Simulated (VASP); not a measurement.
OSZICAR of a VASP run on Dy (hcp):

OSZICAR:
```
       N       E                     dE             d eps       ncg     rms          rms(c)
DAV:   1     0.472297638657E+02    0.47230E+02   -0.85063E+03  3240   0.118E+03
DAV:   2    -0.575610821514E+01   -0.52986E+02   -0.51958E+02  3254   0.298E+02
DAV:   3    -0.893069382483E+01   -0.31746E+01   -0.29274E+01  4551   0.392E+01
DAV:   4    -0.904858623318E+01   -0.11789E+00   -0.11591E+00  4200   0.809E+00
DAV:   5    -0.905285515331E+01   -0.42689E-02   -0.42678E-02  4630   0.108E+00    0.246E+01
DAV:   6    -0.905519885948E+01   -0.23437E-02   -0.22853E-02  4951   0.142E+00    0.147E+01
DAV:   7    -0.906410921197E+01   -0.89104E-02   -0.42699E-02  4815   0.197E+00    0.250E-01
DAV:   8    -0.906380651250E+01    0.30270E-03   -0.23898E-03  4059   0.408E-01    0.660E-02
DAV:   9    -0.906381894317E+01   -0.12431E-04   -0.21632E-04  4048   0.135E-01    0.324E-02
DAV:  10    -0.906381220445E+01    0.67387E-05   -0.33684E-05  4193   0.472E-02    0.377E-02
DAV:  11    -0.906381312203E+01   -0.91758E-06   -0.34895E-06  3814   0.160E-02    0.124E-03
DAV:  12    -0.906381338884E+01   -0.26682E-06   -0.37762E-07  3688   0.575E-03    0.355E-03
DAV:  13    -0.906381324877E+01    0.14007E-06   -0.49523E-08  2022   0.201E-03    0.323E-04
DAV:  14    -0.906381324987E+01   -0.10914E-08   -0.74637E-09  1967   0.986E-04
   1 F= -.90638132E+01 E0= -.90644238E+01  d E =0.183170E-02
```

Task: Which electronic solver shows in the log?

Result: It is blocked Davidson (ALGO = Normal, or the opening steps of other solvers). The INCAR had ALGO = Normal.

Task: Can the final energy be trusted as converged?

Result: The calculation finished and met its thresholds. It stopped with EDIFF = 1E-7, NELM = 100 (PBE GGA, plane waves, VASP's PBE PAW potentials (set 64)). The 4f electrons are frozen in the core of the lanthanide potential, so the 4f levels and their magnetism are missing.

The crystal is Dy metal in the hcp structure. This cell was strained on purpose, by -1.5% along x and z.
